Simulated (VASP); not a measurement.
A run of VASP 6.6.1 is set up as follows.

Contents of INCAR:

```
PREC = Accurate
ENCUT = 520
EDIFF = 1E-7
ISMEAR = 0
SIGMA = 0.02
LREAL = False
LASPH = True
NELM = 100
ALGO = Fast
ISIF = 2
LWAVE = False
LCHARG = False
LDIPOL = True
IDIPOL = 3
DIPOL = 0.5 0.5 0.500
GGA = PE
IVDW = 12
NBANDS = 20
```

Contents of KPOINTS:

```
regular mesh
0
Gamma
  15 15 1
```

Contents of POSCAR:

```
GeSO
1.0
    3.1712828711      0.0000000000      0.0000000000
   -1.5856414356      2.7464115290      0.0000000000
    0.0000000000      0.0000000000     32.0000000000
Ge O S
1 1 1
Direct
    0.0000000000      0.0000000000      0.5052485213
    0.3333333333      0.6666666667      0.5343907614
    0.6666666667      0.3333333333      0.4603607172
```

Potentials or basis: VASP PAW PBE potentials, release 64 (Ge_d, O, S).

Command:

```sh
$ cat potpaw_PBE.64/Ge_d/POTCAR potpaw_PBE.64/O/POTCAR potpaw_PBE.64/S/POTCAR > POTCAR
$ mpirun -np 1 vasp_std > vasp.out
```

Task: Predict the largest force.

Result: 0.057 eV/Å.

Task: Estimate the band gap on the k mesh.

Result: 0.56 eV, direct.

Forces on the atoms (eV/Å):
```
Ge   0.000  0.000 -0.057
O    0.000  0.000  0.032
S    0.000  0.000  0.024
```

Time and hardware: the PBE+D3(BJ) single point behind this (3 atoms in its input) took 4.4 min (wall time) on one MPI rank of Intel Xeon Platinum 8259CL (Skylake/Cascade Lake). The host was shared with other jobs.
